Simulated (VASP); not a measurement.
# LaP (Pm-3m) in VASP: further runs

Runs on LaP. Level: PBEsol. Tasks: single point.

Program: VASP 6.6.1. These are calculated values, not measurements. Logs are shortened: lines on timing, memory, paths and dates and some standing lists are left out, and cuts for length are marked.

## 1. The cell of the first run

Symmetry: Pm-3m, No. 221, cubic system. The conventional cell has a = 3.382 Å, b = 3.382 Å, c = 3.382 Å, α = 90.00°, β = 90.00°, γ = 90.00°. Within 3.9 Å of La (site symmetry m-3m) lie 8 P at 2.93 Å and 6 La at 3.38 Å. P (site symmetry m-3m) has 8 La at 2.93 Å and 6 P at 3.38 Å within 3.9 Å.

## 2. Single point, PBEsol

INCAR reads:

```
PREC     = Accurate       # precision mode
ENCUT    = 500            # plane-wave cutoff, eV
EDIFF    = 1E-6           # SCF threshold, eV
ISMEAR   = 0              # smearing method
SIGMA    = 0.1            # smearing width, eV
LREAL    = F              # projectors in reciprocal space
LASPH    = T              # aspherical terms in the spheres
NELM     = 200            # most SCF steps
ALGO     = Normal         # electronic algorithm
ISIF     = 2              # what is computed and relaxed
LWAVE    = F              # write WAVECAR
LCHARG   = F              # write CHGCAR
GGA      = PS             # functional
NBANDS   = 15             # bands
GGA_COMPAT= F            
LMAXMIX  = 6              # l up to which the mixer works
```

KPOINTS reads:

```
regular mesh
0
Gamma
  12 12 12
```

POSCAR reads:

```
LaP
1.0
    3.3820434163      0.0000000000      0.0000000000
    0.0000000000      3.3820434163      0.0000000000
    0.0000000000      0.0000000000      3.3820434163
La P
1 1
Direct
    0.0000000000      0.0000000000      0.0000000000
    0.5000000000      0.5000000000      0.5000000000
```

Potentials or basis: VASP PAW PBE potentials, release 64 (La, P).

Started as:

```sh
$ cat potpaw_PBE.64/La/POTCAR potpaw_PBE.64/P/POTCAR > POTCAR
$ mpirun -np 1 vasp_std > vasp.out
```

OUTCAR:

```text
PREC = Accurate
   ENCUT = 500
   EDIFF = 1E-6
   ISMEAR = 0
   LREAL = F
   LASPH = T
   NELM = 200
   ISIF = 2
   GGA = PS

 ion  position               nearest neighbor table
   1  0.000  0.000  0.000-   2 2.93   2 2.93   2 2.93   2 2.93   2 2.93   2 2.93   2 2.93   2 2.93

   2  0.500  0.500  0.500-   1 2.93   1 2.93   1 2.93   1 2.93   1 2.93   1 2.93   1 2.93   1 2.93

  LATTYP: Found a simple cubic cell.
 ALAT       =     3.3820434163

  Lattice vectors:

 A1 = (   3.3820434163,   0.0000000000,   0.0000000000)
 A2 = (   0.0000000000,   3.3820434163,   0.0000000000)
 A3 = (   0.0000000000,   0.0000000000,   3.3820434163)

Analysis of symmetry for initial positions (statically):
=====================================================================
 Subroutine PRICEL returns:
 Original cell was already a primitive cell.

 Routine SETGRP: Setting up the symmetry group for a
 simple cubic supercell.

 Subroutine GETGRP returns: Found 48 space group operations
 (whereof 48 operations were pure point group operations)
 out of a pool of 48 trial point group operations.

The static configuration has the point symmetry O_h .

Analysis of symmetry for dynamics (positions and initial velocities):
=====================================================================
 Subroutine PRICEL returns:
 Original cell was already a primitive cell.

 Routine SETGRP: Setting up the symmetry group for a
 simple cubic supercell.

 Subroutine GETGRP returns: Found 48 space group operations
 (whereof 48 operations were pure point group operations)
 out of a pool of 48 trial point group operations.

The dynamic configuration has the point symmetry O_h .

 Subroutine INISYM returns: Found 48 space group operations
 (whereof 48 operations are pure point group operations),
 and found     1 'primitive' translations

----------------------------------------------------------------------------------------

                                     Primitive cell

  volume of cell :      38.6845

  direct lattice vectors                    reciprocal lattice vectors
     3.382043416  0.000000000  0.000000000     0.295679232  0.000000000  0.000000000
     0.000000000  3.382043416  0.000000000     0.000000000  0.295679232  0.000000000
     0.000000000  0.000000000  3.382043416     0.000000000  0.000000000  0.295679232

  length of vectors
     3.382043416  3.382043416  3.382043416     0.295679232  0.295679232  0.295679232

  position of ions in fractional coordinates (direct lattice)
     0.000000000  0.000000000  0.000000000
     0.500000000  0.500000000  0.500000000

  ion indices of the primitive-cell ions
   primitive index   ion index
                 1           1
                 2           2

----------------------------------------------------------------------------------------

 KPOINTS: regular mesh

Automatic generation of k-mesh.
 Grid dimensions read from file:
 generate k-points for:   12   12   12

 Generating k-lattice:

  Cartesian coordinates                     Fractional coordinates (reciprocal lattice)
     0.024639936  0.000000000  0.000000000     0.083333333  0.000000000  0.000000000
     0.000000000  0.024639936  0.000000000     0.000000000  0.083333333  0.000000000
     0.000000000  0.000000000  0.024639936     0.000000000  0.000000000  0.083333333

  Length of vectors
     0.024639936  0.024639936  0.024639936

  Shift w.r.t. Gamma in fractional coordinates (k-lattice)
     0.000000000  0.000000000  0.000000000

 Subroutine IBZKPT returns following result:
 ===========================================

 Found     84 irreducible k-points:

 Following reciprocal coordinates:
            Coordinates               Weight
  0.000000  0.000000  0.000000      1.000000
  0.083333  0.000000  0.000000      6.000000
  0.166667  0.000000  0.000000      6.000000
  0.250000  0.000000  0.000000      6.000000
  0.333333  0.000000  0.000000      6.000000
  0.416667  0.000000  0.000000      6.000000
[... 16 lines left out ...]
  0.333333  0.333333  0.000000     12.000000
  0.416667  0.333333  0.000000     24.000000
 [... further k-points ...]
   k-points           NKPTS =     84   k-points in BZ     NKDIM =     84   number of bands    NBANDS=     15
   number of dos      NEDOS =    301   number of ions     NIONS =      2
   total plane-waves  NPLWV =  21952
   dimension x,y,z NGX =    28 NGY =   28 NGZ =   28
   dimension x,y,z NGXF=    56 NGYF=   56 NGZF=   56
   ions per type =               1   1
   NGX,Y,Z   is equivalent  to a cutoff of  13.76, 13.76, 13.76 a.u.
   NGXF,Y,Z  is equivalent  to a cutoff of  27.53, 27.53, 27.53 a.u.
 SYSTEM =  unknown system
   PREC   = accura    normal or accurate (medium, high low for compatibility)
   ISTART =      0    job   : 0-new  1-cont  2-samecut
   ICHARG =      2    charge: 1-file 2-atom 10-const
   ISPIN  =      1    spin polarized calculation?
   LNONCOLLINEAR =      F non collinear calculations
   LSORBIT =      F    spin-orbit coupling
   LASPH  =      T    aspherical Exc in radial PAW
   ENCUT  =  500.0 eV  36.75 Ry    6.06 a.u.   6.17  6.17  6.17*2*pi/ulx,y,z
   NELM   =    200;   NELMIN=  2; NELMDL= -5     # of ELM steps
   EDIFF  = 0.1E-05   stopping-criterion for ELM
   LREAL  =      F    real-space projection
   EDIFFG = 0.1E-04   stopping-criterion for IOM
   NSW    =      0    number of steps for IOM
   IBRION =     -1    ionic relax: 0-MD 1-quasi-New 2-CG
   NFREE  =      0    steps in history (QN), initial steepest desc. (CG)
   ISIF   =      2    stress and relaxation
   ISYM   =      2    0-nonsym 1-usesym 2-fastsym
   POTIM  = 0.5000    time-step for ionic-motion
   TEBEG  =    0.0;   TEEND  =   0.0 temperature during run
   PSTRESS=    0.0 pullay stress
   NELECT =      16.0000    total number of electrons
   NUPDOWN=      -1.0000    fix difference up-down
   EMIN   =  10.00;   EMAX   =-10.00  energy-range for DOS
   EFERMI =   0.00;   METHOD = LEGACY
   ISMEAR =     0;   SIGMA  =   0.10  broadening in eV -4-tet -1-fermi 0-gaus
   EFERMI_NEDOS =   21; number of points for ismear=-14 and -15
   IALGO  =     38    algorithm
   IMIX   =      4    mixing-type and parameters
     AMIX     =   0.40;   BMIX     =  1.00
     AMIX_MAG =   1.60;   BMIX_MAG =  1.00
  volume/ion in A,a.u.               =      19.34       130.53
  Fermi-wavevector in a.u.,A,eV,Ry     =   1.219745  2.304983 20.242441  1.487777
  Thomas-Fermi vector in A             =   2.354986
   LORBIT       =      0    0 simple, 1 ext, 2 COOP (PROOUT), +10 PAW based schemes
   GGA     = PS    functional components
   LHFCALC =     F    Hartree Fock is set to
   AEXX    =    0.0000 exact exchange contribution
   IVDW    =     0    specifies the selected vdW correction
   LEPSILON=     F    determine dielectric tensor
   LRPA    =     F    only Hartree local field effects (RPA)
 non-spin polarized calculation
 Gauss-broadening in eV      SIGMA  =   0.10
  energy-cutoff  :      500.00
  volume of cell :       38.68
 maximum number of plane-waves:      1021
 NGX is ok and might be reduce to    28
   NGX = 13   NGY = 13   NGZ = 13

 number of electron      16.0000001 magnetization

 Free energy of the ion-electron system (eV)
  ---------------------------------------------------
  ext. energy  EPLUGINS =         0.00000000
  ---------------------------------------------------
  free energy    TOTEN  =       -13.16355794 eV

  energy without entropy =      -13.15819758  energy(sigma->0) =      -13.16087776

 E-fermi :  10.9175     XC(G=0): -11.5077

 val. band max:       10.8740593453   @ k =   0.1667   0.1667   0.0000
 cond. band min:      10.9304321255   @ k =   0.5000   0.1667   0.1667
 fundamental gap:      0.0563727802
 Fermi energy:        10.9174700857

 k-point     1 :       0.0000    0.0000    0.0000
  band No.  band energies     occupation
      1     -21.0844      2.00000
      2      -4.1103      2.00000
      3      -4.1103      2.00000
      4      -4.1103      2.00000
      5       0.2707      2.00000
      6       9.5109      2.00000
      7       9.5109      2.00000
      8      11.5007      0.00000
      9      11.5007      0.00000
     10      11.5007      0.00000
     11      14.0640      0.00000
     12      14.0640      0.00000
     13      14.0640      0.00000
     14      14.5798      0.00000
     15      15.4419      0.00000

 k-point     2 :       0.0833    0.0000    0.0000
  band No.  band energies     occupation
      1     -21.0688      2.00000
      2      -4.3290      2.00000
      3      -4.0932      2.00000
      4      -4.0932      2.00000
      5       0.4668      2.00000
      6       9.5370      2.00000
      7       9.5750      2.00000
      8      11.3839      0.00000
      9      11.3839      0.00000
     10      11.4055      0.00000
     11      14.0173      0.00000
     12      14.0517      0.00000
     13      14.0517      0.00000
     14      14.5520      0.00000
     15      15.2461      0.00000

 k-point     3 :       0.1667    0.0000    0.0000
  band No.  band energies     occupation
      1     -21.0257      2.00000
      2      -4.8523      2.00000
      3      -4.0458      2.00000
      4      -4.0458      2.00000
      5       0.9484      2.00000
      6       9.2206      2.00000
      7       9.7633      2.00000
      8      11.0619      0.04106
      9      11.0619      0.04106
     10      11.6347      0.00000
     11      13.8724      0.00000
     12      14.0280      0.00000
     13      14.0280      0.00000
     14      14.4829      0.00000
     15      14.9883      0.00000

 k-point     4 :       0.2500    0.0000    0.0000
  band No.  band energies     occupation
      1     -20.9657      2.00000
      2      -5.4554      2.00000
      3      -3.9798      2.00000
      4      -3.9798      2.00000
      5       1.5546      2.00000
      6       8.3926      2.00000
      7      10.0623      2.00000
      8      10.6285      1.99996
      9      10.6285      1.99996
     10      12.4628      0.00000
     11      13.6206      0.00000
     12      14.0190      0.00000
     13      14.0190      0.00000
     14      14.4014      0.00000
     15      14.8461      0.00000
[... 307 lines left out ...]
 k-point    22 :       0.5000    0.2500    0.0000
  band No.  band energies     occupation
      1     -20.7325      2.00000
      2      -6.1330      2.00000
      3      -4.8913      2.00000
      4      -3.7358      2.00000
      5       2.0681      2.00000
      6       7.6827      2.00000
      7       9.2293      2.00000
      8      10.3773      2.00000
      9      11.9904      0.00000
     10      13.6212      0.00000
     11      13.8960      0.00000
     12      13.9852      0.00000
     13      14.0662      0.00000
     14      14.0728      0.00000
     15      14.6665      0.00000

 k-point    23 :       0.3333    0.3333    0.0000
  band No.  band energies     occupation
      1     -20.7352      2.00000
      2      -5.6323      2.00000
      3      -5.4031      2.00000
      4      -3.7403      2.00000
      5       1.8716      2.00000
      6       7.8844      2.00000
      7       9.5422      2.00000
      8      10.6578      1.99976
      9      12.0716      0.00000
     10      13.5615      0.00000
     11      13.6418      0.00000
     12      13.6974      0.00000
     13      14.1285      0.00000
     14      14.4248      0.00000
     15      14.4981      0.00000

 k-point    24 :       0.4167    0.3333    0.0000
  band No.  band energies     occupation
      1     -20.6923      2.00000
      2      -5.8504      2.00000
      3      -5.3817      2.00000
      4      -3.6968      2.00000
      5       1.6796      2.00000
      6       8.1808      2.00000
      7       9.3812      2.00000
      8      10.7396      1.98812
      9      11.9276      0.00000
     10      13.6306      0.00000
     11      13.7126      0.00000
     12      13.9453      0.00000
     13      13.9883      0.00000
     14      14.4014      0.00000
     15      14.5851      0.00000

 [... further k-points ...]

------------------------ aborting loop because EDIFF is reached ----------------------------------------

  FORCE on cell =-STRESS in cart. coord.  units (eV):
  Direction    XX          YY          ZZ          XY          YZ          ZX
  --------------------------------------------------------------------------------------
  -------------------------------------------------------------------------------------
  Total        4.8297284      4.8297284      4.8297284      0.0000000      0.0000000     -0.0000000
  in kB      200.0302861    200.0302861    200.0302861      0.0000000      0.0000000     -0.0000000
  external PRESSURE =     200.0302861 kB  Pullay stress =       0.0000000 kB

 VOLUME and BASIS-vectors are now :
 -----------------------------------------------------------------------------
  energy-cutoff  :      500.00
  volume of cell :       38.68
      direct lattice vectors                 reciprocal lattice vectors
     3.382043416  0.000000000  0.000000000     0.295679232  0.000000000  0.000000000
     0.000000000  3.382043416  0.000000000     0.000000000  0.295679232  0.000000000
     0.000000000  0.000000000  3.382043416     0.000000000  0.000000000  0.295679232

 POSITION                                       TOTAL-FORCE (eV/Angst)
 -----------------------------------------------------------------------------------
      0.00000      0.00000      0.00000         0.000000      0.000000      0.000000
      1.69102      1.69102      1.69102         0.000000      0.000000      0.000000
 -----------------------------------------------------------------------------------
    total drift:                               -0.000000      0.000000      0.000000

  FREE ENERGIE OF THE ION-ELECTRON SYSTEM (eV)
  ---------------------------------------------------
  free  energy   TOTEN  =       -13.1635579422 eV

  energy  without entropy=      -13.1581975811  energy(sigma->0) =      -13.16087776
```

Wall time 88 s (1 thread of Intel Xeon (Emerald Rapids), shared host); peak memory 0.21 GiB.

Results:

- Free energy: -13.1636 eV
- Pressure: 20.0 GPa
- Band gap on the k mesh: zero (bands 8 and 9 overlap by 1.06 eV)

Levels at points of the mesh, in eV from the Fermi level:
```
           k point  band 4  band 5  band 6  band 7  band 8  band 9  band 10  band 11  band 12  band 13
(0.00, 0.00, 0.00)  -15.03  -10.65   -1.41   -1.41    0.58    0.58     0.58     3.15     3.15     3.15
(0.50, 0.00, 0.00)  -14.76   -7.95   -4.57   -1.10   -1.10    0.08     1.80     3.00     3.14     3.14
(0.50, 0.50, 0.00)  -14.54   -9.79   -1.58   -1.58    0.14    0.41     2.51     2.51     3.17     3.17
(0.50, 0.50, 0.50)  -16.26   -8.09   -4.97   -4.97   -4.97    3.29     3.29     3.29     3.74     3.74
```

Caveat: the cell stands under pressure; the PAW data sets were made with another functional, which shifts forces and pressure a little; spin-orbit coupling is left out, which moves the levels of the heavy elements.

[end of part 1 of 2]

The gap in the log of VASP goes by the Fermi energy; the results here count the filled bands.